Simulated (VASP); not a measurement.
OSZICAR of a VASP run on Ce (relaxed from the simple-cubic structure, space group Pm-3m):

File OSZICAR:
```
...
DAV:  21    -0.301818206703E+02    0.61691E-05   -0.10704E-05  2974   0.219E-02    0.228E-03
DAV:  22    -0.301818207028E+02   -0.32510E-07   -0.75855E-07  2112   0.723E-03
   1 F= -.30181821E+02 E0= -.30182412E+02  d E =-.301818E+02  mag=     1.9765
       N       E                     dE             d eps       ncg     rms          rms(c)
DAV:   1    -0.376608365630E+02   -0.74790E+01   -0.13325E+02  3139   0.120E+02    0.183E+01
DAV:   2    -0.302238561650E+02    0.74370E+01   -0.29340E+01  3203   0.458E+01    0.687E+00
DAV:   3    -0.306941432485E+02   -0.47029E+00   -0.50016E+00  3966   0.187E+01    0.607E+00
DAV:   4    -0.305805933214E+02    0.11355E+00   -0.67461E+00  3863   0.166E+01    0.806E+00
DAV:   5    -0.303482872552E+02    0.23231E+00   -0.16400E+00  4190   0.113E+01    0.118E+00
DAV:   6    -0.304554198362E+02   -0.10713E+00   -0.39534E-01  4695   0.404E+00    0.348E+00
DAV:   7    -0.303950580781E+02    0.60362E-01   -0.17701E-01  4249   0.339E+00    0.120E+00
DAV:   8    -0.304019480141E+02   -0.68899E-02   -0.30685E-02  3995   0.122E+00    0.119E+00
DAV:   9    -0.304077657468E+02   -0.58177E-02   -0.61088E-03  4568   0.583E-01    0.131E+00
DAV:  10    -0.304019543055E+02    0.58114E-02   -0.68975E-03  4244   0.727E-01    0.857E-01
DAV:  11    -0.303978658341E+02    0.40885E-02   -0.82622E-03  4256   0.678E-01    0.333E-01
DAV:  12    -0.303978079995E+02    0.57835E-04   -0.19301E-04  4270   0.122E-01    0.283E-01
DAV:  13    -0.303977713295E+02    0.36670E-04   -0.46145E-04  4352   0.211E-01    0.204E-01
DAV:  14    -0.303976117938E+02    0.15954E-03   -0.65665E-04  4315   0.178E-01    0.744E-02
DAV:  15    -0.303975878870E+02    0.23907E-04   -0.11165E-04  4206   0.821E-02    0.117E-02
DAV:  16    -0.303975947842E+02   -0.68972E-05   -0.26729E-05  4020   0.406E-02    0.143E-02
DAV:  17    -0.303975959179E+02   -0.11337E-05   -0.50362E-06  3465   0.185E-02    0.348E-03
DAV:  18    -0.303975967676E+02   -0.84971E-06   -0.27292E-06  3799   0.171E-02
   2 F= -.30397597E+02 E0= -.30397480E+02  d E =-.215776E+00  mag=     1.6784
       N       E                     dE             d eps       ncg     rms          rms(c)
DAV:   1    -0.427984970459E+02   -0.12401E+02   -0.29272E+02  2702   0.197E+02    0.356E+01
DAV:   2    -0.306375557102E+02    0.12161E+02   -0.36844E+01  2840   0.661E+01    0.905E+00
DAV:   3    -0.307004050774E+02   -0.62849E-01   -0.32581E+00  3857   0.176E+01    0.689E+00
DAV:   4    -0.306032628015E+02    0.97142E-01   -0.58789E-01  3437   0.826E+00    0.257E+00
DAV:   5    -0.305313842763E+02    0.71879E-01   -0.30258E-01  4524   0.368E+00    0.102E+00
DAV:   6    -0.305349917424E+02   -0.36075E-02   -0.21695E-02  3878   0.146E+00    0.639E-01
DAV:   7    -0.305398926348E+02   -0.49009E-02   -0.10298E-02  4813   0.583E-01    0.359E-01
DAV:   8    -0.305417447735E+02   -0.18521E-02   -0.34630E-03  3089   0.645E-01    0.228E-01
DAV:   9    -0.305437242156E+02   -0.19794E-02   -0.62374E-03  4661   0.466E-01    0.400E-02
DAV:  10    -0.305437635182E+02   -0.39303E-04   -0.19098E-04  3319   0.122E-01    0.192E-02
DAV:  11    -0.305437683693E+02   -0.48511E-05   -0.17238E-05  4450   0.353E-02    0.158E-02
DAV:  12    -0.305437726210E+02   -0.42517E-05   -0.11139E-05  3883   0.305E-02    0.149E-02
DAV:  13    -0.305437740847E+02   -0.14636E-05   -0.49724E-06  3176   0.192E-02    0.120E-02
DAV:  14    -0.305437756727E+02   -0.15881E-05   -0.25068E-06  2739   0.140E-02    0.109E-02
DAV:  15    -0.305437762872E+02   -0.61445E-06   -0.10535E-06  1925   0.945E-03
   3 F= -.30543776E+02 E0= -.30543817E+02  d E =-.361956E+00  mag=    -0.0080
       N       E                     dE             d eps       ncg     rms          rms(c)
DAV:   1    -0.325681526736E+02   -0.20244E+01   -0.35235E+01  3252   0.567E+01    0.172E+01
DAV:   2    -0.334138789349E+02   -0.84573E+00   -0.73854E+01  4076   0.718E+01    0.113E+01
DAV:   3    -0.309263297233E+02    0.24875E+01   -0.62348E+00  3314   0.232E+01    0.379E+00
DAV:   4    -0.307685838995E+02    0.15775E+00   -0.29601E-01  4074   0.456E+00    0.266E+00
DAV:   5    -0.305393577857E+02    0.22923E+00   -0.73273E-01  3508   0.711E+00    0.119E+00
DAV:   6    -0.305546768071E+02   -0.15319E-01   -0.91308E-02  4212   0.200E+00    0.161E+00
DAV:   7    -0.305376029164E+02    0.17074E-01   -0.22815E-01  3593   0.394E+00    0.371E-01
DAV:   8    -0.305374680207E+02    0.13490E-03   -0.40968E-03  4013   0.404E-01    0.451E-01
DAV:   9    -0.305348787176E+02    0.25893E-02   -0.73991E-03  3686   0.766E-01    0.222E-01
DAV:  10    -0.305347890844E+02    0.89633E-04   -0.82205E-04  4389   0.234E-01    0.170E-01
DAV:  11    -0.305352981431E+02   -0.50906E-03   -0.15521E-03  3898   0.323E-01    0.189E-01
DAV:  12    -0.305345613097E+02    0.73683E-03   -0.16714E-03  4056   0.343E-01    0.152E-01
DAV:  13    -0.305342498896E+02    0.31142E-03   -0.11853E-03  4127   0.283E-01    0.817E-02
DAV:  14    -0.305342987168E+02   -0.48827E-04   -0.16272E-04  4170   0.112E-01    0.370E-02
DAV:  15    -0.305343233842E+02   -0.24667E-04   -0.68210E-05  4072   0.761E-02    0.303E-02
DAV:  16    -0.305343043200E+02    0.19064E-04   -0.21844E-04  3934   0.126E-01    0.199E-02
DAV:  17    -0.305343028915E+02    0.14285E-05   -0.21720E-05  4050   0.397E-02    0.111E-02
DAV:  18    -0.305343025167E+02    0.37479E-06   -0.30379E-05  4038   0.462E-02    0.101E-02
DAV:  19    -0.305343012205E+02    0.12962E-05   -0.33684E-06  3351   0.156E-02    0.492E-03
DAV:  20    -0.305343007077E+02    0.51273E-06   -0.48511E-07  1344   0.698E-03
   4 F= -.30534301E+02 E0= -.30533664E+02  d E =-.352480E+00  mag=     0.0018
       N       E                     dE             d eps       ncg     rms          rms(c)
DAV:   1    -0.310464795699E+02   -0.51218E+00   -0.10233E+01  3092   0.345E+01    0.797E+00
DAV:   2    -0.307693003780E+02    0.27718E+00   -0.82031E+00  3308   0.232E+01    0.512E+00
DAV:   3    -0.305885551825E+02    0.18075E+00   -0.29974E+00  3554   0.146E+01    0.245E+00
DAV:   4    -0.305492340289E+02    0.39321E-01   -0.22665E-01  3572   0.401E+00    0.409E-01
DAV:   5    -0.305524791734E+02   -0.32451E-02   -0.42503E-02  4345   0.140E+00    0.544E-01
DAV:   6    -0.305510229278E+02    0.14562E-02   -0.25472E-03  3913   0.469E-01    0.375E-01
DAV:   7    -0.305497593027E+02    0.12636E-02   -0.35372E-03  3640   0.535E-01    0.172E-01
DAV:   8    -0.305497540734E+02    0.52293E-05   -0.18275E-03  4422   0.347E-01    0.274E-02
DAV:   9    -0.305497616437E+02   -0.75703E-05   -0.55395E-05  3432   0.576E-02    0.253E-02
DAV:  10    -0.305497586530E+02    0.29906E-05   -0.37703E-05  3771   0.559E-02    0.339E-03
DAV:  11    -0.305497590525E+02   -0.39945E-06   -0.30781E-06  3414   0.156E-02
   5 F= -.30549759E+02 E0= -.30549374E+02  d E =-.367938E+00  mag=     0.0022
       N       E                     dE             d eps       ncg     rms          rms(c)
DAV:   1    -0.305686139030E+02   -0.18855E-01   -0.37201E-01  3108   0.644E+00    0.170E+00
DAV:   2    -0.305653230805E+02    0.32908E-02   -0.44025E-01  3331   0.559E+00    0.130E+00
DAV:   3    -0.305502828398E+02    0.15040E-01   -0.13776E-01  3401   0.317E+00    0.366E-01
DAV:   4    -0.305497210559E+02    0.56178E-03   -0.21942E-03  3685   0.398E-01    0.152E-01
DAV:   5    -0.305497140474E+02    0.70085E-05   -0.12305E-03  4287   0.242E-01    0.476E-02
DAV:   6    -0.305497170345E+02   -0.29871E-05   -0.19011E-05  3230   0.374E-02    0.479E-02
DAV:   7    -0.305496946041E+02    0.22430E-04   -0.23707E-05  3999   0.424E-02    0.245E-02
DAV:   8    -0.305496945332E+02    0.70960E-07   -0.34045E-05  3831   0.495E-02    0.545E-03
DAV:   9    -0.305496950463E+02   -0.51314E-06   -0.80024E-07  1719   0.879E-03
   6 F= -.30549695E+02 E0= -.30549422E+02  d E =-.367874E+00  mag=     0.0041
       N       E                     dE             d eps       ncg     rms          rms(c)
DAV:   1    -0.305691378179E+02   -0.19443E-01   -0.36834E-01  3152   0.634E+00    0.174E+00
DAV:   2    -0.305688928727E+02    0.24495E-03   -0.50345E-01  3483   0.607E+00    0.136E+00
DAV:   3    -0.305501523672E+02    0.18741E-01   -0.14733E-01  3309   0.319E+00    0.286E-01
DAV:   4    -0.305498301934E+02    0.32217E-03   -0.14722E-03  3376   0.310E-01    0.162E-01
DAV:   5    -0.305497892360E+02    0.40957E-04   -0.12294E-03  4221   0.262E-01    0.385E-02
DAV:   6    -0.305497972014E+02   -0.79654E-05   -0.32187E-05  3597   0.487E-02    0.452E-02
DAV:   7    -0.305497691181E+02    0.28083E-04   -0.42734E-05  4000   0.551E-02    0.214E-02
DAV:   8    -0.305497658793E+02    0.32388E-05   -0.14871E-05  4417   0.279E-02    0.794E-03
DAV:   9    -0.305497677156E+02   -0.18363E-05   -0.27512E-06  2667   0.170E-02    0.108E-02
DAV:  10    -0.305497654420E+02    0.22736E-05   -0.34059E-06  2452   0.165E-02    0.905E-03
DAV:  11    -0.305497634167E+02    0.20253E-05   -0.95643E-06  3840   0.259E-02    0.518E-03
DAV:  12    -0.305497632872E+02    0.12948E-06   -0.11973E-06  1532   0.107E-02
   7 F= -.30549763E+02 E0= -.30549380E+02  d E =-.682410E-04  mag=     0.0016
       N       E                     dE             d eps       ncg     rms          rms(c)
DAV:   1    -0.305535134529E+02   -0.37500E-02   -0.70638E-02  3142   0.280E+00    0.746E-01
DAV:   2    -0.305531544119E+02    0.35904E-03   -0.86867E-02  3366   0.252E+00    0.586E-01
DAV:   3    -0.305499583696E+02    0.31960E-02   -0.27519E-02  3360   0.141E+00    0.151E-01
DAV:   4    -0.305498596291E+02    0.98740E-04   -0.37389E-04  3574   0.164E-01    0.672E-02
DAV:   5    -0.305498599663E+02   -0.33720E-06   -0.25480E-04  4263   0.113E-01    0.226E-02
DAV:   6    -0.305498610757E+02   -0.11094E-05   -0.45676E-06  3001   0.182E-02    0.227E-02
DAV:   7    -0.305498567255E+02    0.43502E-05   -0.18170E-05  3754   0.353E-02    0.396E-03
DAV:   8    -0.305498574877E+02   -0.76217E-06   -0.98900E-07  1469   0.103E-02
   8 F= -.30549857E+02 E0= -.30549521E+02  d E =-.162441E-03  mag=     0.0046
```

Problem. Which electronic solver shows in the log?

Solution. It is blocked Davidson (ALGO = Normal, or the opening steps of other solvers). The INCAR had ALGO = Normal.

Problem. How was spin treated?

Solution. Collinear spin (ISPIN = 2): the summary line carries one mag value, 0.00 μB in the cell.

Problem. Can the final energy be trusted as converged?

Solution. Self-consistency was reached. It stopped with EDIFF = 1E-6, NELM = 100, NSW = 60 and EDIFFG = -0.01 after 8 ionic steps (r2SCAN meta-GGA, plane waves, VASP's PBE PAW potentials (set 64)). Energy and stress use the plane-wave basis of the starting cell.

The structure was generated: Ce was put into the simple-cubic type (Pm-3m), which need not be its known phase. This run relaxes it. Symmetry was kept, so distortions that lower it aren't found.
